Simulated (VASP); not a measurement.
# HfInPd (HfInPd in the AlB2 type) (P-6m2) in VASP: vibrations by perturbation theory with PBE

Aim: the vibrations by perturbation theory of HfInPd (HfInPd in the AlB2 type) with PBE.

All numbers are computed with VASP 6.6.1; they aren't measurements. Logs are shortened: lines on timing, memory, paths and dates and some standing lists are left out, and cuts for length are marked.

### 1 The cell of the first run

The structure is hexagonal, space group P-6m2 (No. 187). The conventional cell has a = 4.690 Å, b = 4.690 Å, c = 3.049 Å, α = 90.00°, β = 90.00°, γ = 120.00°. Within 4.0 Å of Hf (site symmetry -6m2) lie 2 Hf at 3.05 Å and 6 Pd at 3.11 Å and 6 In at 3.11 Å. Within 3.6 Å of In (site symmetry -6m2) lie 3 Pd at 2.71 Å and 2 In at 3.05 Å and 6 Hf at 3.11 Å. Pd (site symmetry -6m2) has 3 In at 2.71 Å and 2 Pd at 3.05 Å and 6 Hf at 3.11 Å within 3.6 Å.

### 2 Vibrations by perturbation theory, PBE

The input, INCAR:

```
ALGO = Normal ; EDIFF = 1E-8
ENCUT = 520 ; GGA = PE
IBRION = 8 ; ISIF = 2
ISMEAR = 1 ; LASPH = T
LCHARG = F ; LREAL = F
LWAVE = F ; NELM = 60
NSW = 1 ; PREC = Accurate
SIGMA = 0.2
```

The input, KPOINTS:

```
k-points
0
Gamma
  6 6 8
```

The input, POSCAR:

```
HfInPd
1.0
    4.6898601361      0.0000032917      0.0000000000
   -2.3449329187      4.0615363722      0.0000000000
    0.0000000000      0.0000000000      3.0486445334
Hf In Pd
1 1 1
Direct
    0.0000000000      0.0000000000      0.0000000000
    0.3333333333      0.6666666667      0.5000000000
    0.6666666667      0.3333333333      0.5000000000
```

Potentials or basis: VASP PAW PBE potentials, release 64 (Hf_pv, In_d, Pd).

On the command line:

```console
$ cat potpaw_PBE.64/Hf_pv/POTCAR potpaw_PBE.64/In_d/POTCAR potpaw_PBE.64/Pd/POTCAR > POTCAR
$ mpirun -np 1 vasp_std > vasp.out
```

OUTCAR:

```text
EDIFF = 1E-8
   ENCUT = 520
   GGA = PE
   IBRION = 8
   ISIF = 2
   ISMEAR = 1
   LASPH = T
   LREAL = F
   NELM = 60
   NSW = 1
   PREC = Accurate

 ion  position               nearest neighbor table
   1  0.000  0.000  0.000-   2 3.11   3 3.11   2 3.11   3 3.11   2 3.11   2 3.11   3 3.11   3 3.11
                             3 3.11   3 3.11   2 3.11   2 3.11
   2  0.333  0.667  0.500-   3 2.71   3 2.71   3 2.71   1 3.11   1 3.11   1 3.11   1 3.11   1 3.11
                             1 3.11
   3  0.667  0.333  0.500-   2 2.71   2 2.71   2 2.71   1 3.11   1 3.11   1 3.11   1 3.11   1 3.11
                             1 3.11

  LATTYP: Found a hexagonal cell.
 ALAT       =     4.6898601361
 C/A-ratio  =     0.6500502030

  Lattice vectors:

 A1 = (   4.6898601361,   0.0000032917,   0.0000000000)
 A2 = (  -2.3449329187,   4.0615363722,   0.0000000000)
 A3 = (   0.0000000000,   0.0000000000,   3.0486445334)

Analysis of symmetry for initial positions (statically):
=====================================================================
 Subroutine PRICEL returns:
 Original cell was already a primitive cell.

 Routine SETGRP: Setting up the symmetry group for a
 hexagonal supercell.

 Subroutine GETGRP returns: Found 12 space group operations
 (whereof 12 operations were pure point group operations)
 out of a pool of 24 trial point group operations.

The static configuration has the point symmetry D_3h.

Analysis of symmetry for dynamics (positions and initial velocities):
=====================================================================
 Subroutine PRICEL returns:
 Original cell was already a primitive cell.

 Routine SETGRP: Setting up the symmetry group for a
 hexagonal supercell.

 Subroutine GETGRP returns: Found 12 space group operations
 (whereof 12 operations were pure point group operations)
 out of a pool of 24 trial point group operations.

The dynamic configuration has the point symmetry D_3h.

 Subroutine INISYM returns: Found 12 space group operations
 (whereof 12 operations are pure point group operations),
 and found     1 'primitive' translations

----------------------------------------------------------------------------------------

                                     Primitive cell

  volume of cell :      58.0707

  direct lattice vectors                    reciprocal lattice vectors
     4.689860136  0.000003292  0.000000000     0.213225889  0.123106224  0.000000000
    -2.344932919  4.061536372  0.000000000    -0.000000173  0.246212148  0.000000000
     0.000000000  0.000000000  3.048644533     0.000000000  0.000000000  0.328014627

  length of vectors
     4.689860136  4.689860136  3.048644533     0.246212148  0.246212148  0.328014627

  position of ions in fractional coordinates (direct lattice)
     0.000000000  0.000000000  0.000000000
     0.333333333  0.666666667  0.500000000
     0.666666667  0.333333333  0.500000000

  ion indices of the primitive-cell ions
   primitive index   ion index
                 1           1
                 2           2
                 3           3

----------------------------------------------------------------------------------------

 KPOINTS: k-points

Automatic generation of k-mesh.
 Grid dimensions read from file:
 generate k-points for:    6    6    8

 Generating k-lattice:

  Cartesian coordinates                     Fractional coordinates (reciprocal lattice)
     0.035537648  0.020517704  0.000000000     0.166666667 -0.000000000  0.000000000
    -0.000000029  0.041035358  0.000000000     0.000000000  0.166666667  0.000000000
     0.000000000  0.000000000  0.041001828     0.000000000  0.000000000  0.125000000
[... 97 lines left out ...]

 number of electron      32.9999997 magnetization

 Free energy of the ion-electron system (eV)
  ---------------------------------------------------
  ext. energy  EPLUGINS =         0.00000000
  ---------------------------------------------------
  free energy    TOTEN  =       -18.94787656 eV

  energy without entropy =      -18.94190962  energy(sigma->0) =      -18.94588758

 E-fermi :   8.0642     XC(G=0): -11.8002

 val. band max:        8.0324956405   @ k =   0.1667   0.1667   0.5000
 cond. band min:       8.0731576014   @ k =   0.3333   0.1667   0.5000
 fundamental gap:      0.0406619609
 Fermi energy:         8.0642268271

 k-point     1 :       0.0000    0.0000    0.0000
  band No.  band energies     occupation
      1     -23.1625      2.00000
      2     -23.1625      2.00000
      3     -22.6449      2.00000
      4      -6.5210      2.00000
      5      -6.1226      2.00000
      6      -6.1226      2.00000
[... 541 lines left out ...]
     19      10.1493     -0.00000
     20      11.3256     -0.00000

 [... further k-points ...]

------------------------ aborting loop because EDIFF is reached ----------------------------------------

  FORCE on cell =-STRESS in cart. coord.  units (eV):
  Direction    XX          YY          ZZ          XY          YZ          ZX
  --------------------------------------------------------------------------------------
  -------------------------------------------------------------------------------------
  Total       -0.2527233     -0.2527233      0.1255152     -0.0000000      0.0000000      0.0000000
  in kB       -6.9726629     -6.9726629      3.4629773     -0.0000000      0.0000000      0.0000000
  external PRESSURE =      -3.4941161 kB  Pullay stress =       0.0000000 kB

 VOLUME and BASIS-vectors are now :
 -----------------------------------------------------------------------------
  energy-cutoff  :      520.00
  volume of cell :       58.07
      direct lattice vectors                 reciprocal lattice vectors
     4.689860136  0.000003292  0.000000000     0.213225889  0.123106224  0.000000000
    -2.344932919  4.061536372  0.000000000    -0.000000173  0.246212148  0.000000000
     0.000000000  0.000000000  3.048644533     0.000000000  0.000000000  0.328014627

 POSITION                                       TOTAL-FORCE (eV/Angst)
 -----------------------------------------------------------------------------------
      0.00000      0.00000      0.00000        -0.000000      0.000000      0.000000
     -0.00000      2.70769      1.52432        -0.000000      0.000000      0.000000
      2.34493      1.35385      1.52432         0.000000     -0.000000      0.000000
 -----------------------------------------------------------------------------------
    total drift:                                0.000001     -0.000000     -0.000000

  FREE ENERGIE OF THE ION-ELECTRON SYSTEM (eV)
  ---------------------------------------------------
  free  energy   TOTEN  =       -18.9478765628 eV

  energy  without entropy=      -18.9419096224  energy(sigma->0) =      -18.94588758

[... ionic steps 2 to 9 ...]

--------------------------------------- Ionic step       10  -------------------------------------------

------------------------ aborting loop because EDIFF is reached ----------------------------------------

[... ionic steps 11 to 11 ...]

--------------------------------------- Ionic step       12  -------------------------------------------

 Free energy of the ion-electron system (eV)
  ---------------------------------------------------
  ---------------------------------------------------
  free energy    TOTEN  =        -0.25027726 eV

  energy without entropy =       -0.25027723

------------------------ aborting loop because EDIFF is reached ----------------------------------------

 INTERNAL STRAIN TENSOR  FOR ION    3  DIRECTION 3   (eV/Angst):
 -----------------------------------------------------------------------------
     0.01063  0.00000 -0.00000
     0.00000  0.01063 -0.00000
     0.00000 -0.00000  0.00067

 INTERNAL STRAIN TENSOR FOR ION    3 for displacements in x,y,z  (eV/Angst):
          X           Y           Z          XY          YZ          ZX
  --------------------------------------------------------------------------------
  x    -0.00002     0.00002     0.00000     7.23855     0.00000     0.00000
  y     7.23855    -7.23855     0.00000     0.00002     0.00000     0.00000
  z     0.00000     0.00000     0.00000     0.00000     0.00000     0.00000

 SECOND DERIVATIVES (NOT SYMMETRIZED)
 ------------------------------------
               1X          1Y          1Z          2X          2Y          2Z          3X          3Y          3Z
  1X    -4.952368   -0.000000    0.000000    3.937988    0.000000    0.000000    1.014380    0.000000    0.000000
  1Y    -0.000000   -4.952368    0.000000    0.000000    3.937988    0.000000    0.000000    1.014380    0.000000
  1Z     0.000000    0.000000   -3.271050    0.000000    0.000000    2.488793    0.000000   -0.000000    0.782257
  2X     3.951882    0.000000    0.000000  -10.003703   -0.000000    0.000000    6.051822    0.000000    0.000000
  2Y     0.000000    3.951882    0.000000   -0.000000  -10.003703    0.000000    0.000000    6.051822    0.000000
  2Z    -0.000000    0.000000    2.452012    0.000000   -0.000000   -1.982902    0.000000   -0.000000   -0.469109
  3X     1.006494    0.000000    0.000000    6.048880    0.000000    0.000000   -7.055374   -0.000000    0.000000
  3Y     0.000000    1.006494    0.000000    0.000000    6.048880    0.000000   -0.000000   -7.055374    0.000000
  3Z    -0.000000    0.000000    0.805924    0.000000    0.000000   -0.480608    0.000000    0.000000   -0.325316

 Eigenvectors and eigenvalues of the dynamical matrix
 ----------------------------------------------------

   1 f  =    5.746119 THz    36.103931 2PiTHz  191.669903 cm-1    23.764029 meV
             X         Y         Z           dx          dy          dz
      0.000000  0.000000  0.000000    -0.122424   -0.101705    0.000000
     -0.000002  2.707692  1.524322     0.600571    0.498932    0.000000
      2.344929  1.353848  1.524322    -0.464742   -0.386090   -0.000000
[... 43 lines left out ...]
   9 f/i=    0.017115 THz     0.107538 2PiTHz    0.570902 cm-1     0.070783 meV
             X         Y         Z           dx          dy          dz
      0.000000  0.000000  0.000000     0.000000   -0.000000    0.672600
     -0.000002  2.707692  1.524322     0.000000   -0.000000    0.548477
      2.344929  1.353848  1.524322     0.000000   -0.000000    0.496771

--------------------------------------------------------------------------------------------------------

 ELASTIC MODULI CONTR FROM IONIC RELAXATION (kBar)
 Direction    XX          YY          ZZ          XY          YZ          ZX
 --------------------------------------------------------------------------------
 XX        -241.0776    241.0776     -0.0000     -0.0000     -0.0000      0.0000
 YY         241.0776   -241.0776      0.0000     -0.0000      0.0000     -0.0000
 ZZ          -0.0000      0.0000     -0.0000     -0.0000     -0.0000      0.0000
 XY          -0.0000     -0.0000     -0.0000   -241.0776     -0.0000      0.0000
 YZ          -0.0000      0.0000     -0.0000     -0.0000     -0.0000      0.0000
 ZX           0.0000     -0.0000      0.0000      0.0000      0.0000     -0.0000
 --------------------------------------------------------------------------------
```

Wall time 9.9 min (1 thread of Intel Xeon Platinum 8488C (Sapphire Rapids), shared host); peak memory 0.5 GiB.

Results:

```
Highest phonon frequency at Γ : 192 cm⁻¹
```

Phonon frequencies in cm⁻¹ (negative: imaginary):
| q point | frequencies |
| --- | --- |
| (0.000, 0.000, 0.000) | -1 0 0 24 100 112 112 192 192 |

Caveat: spin-orbit coupling is left out, which moves the levels of the heavy elements.
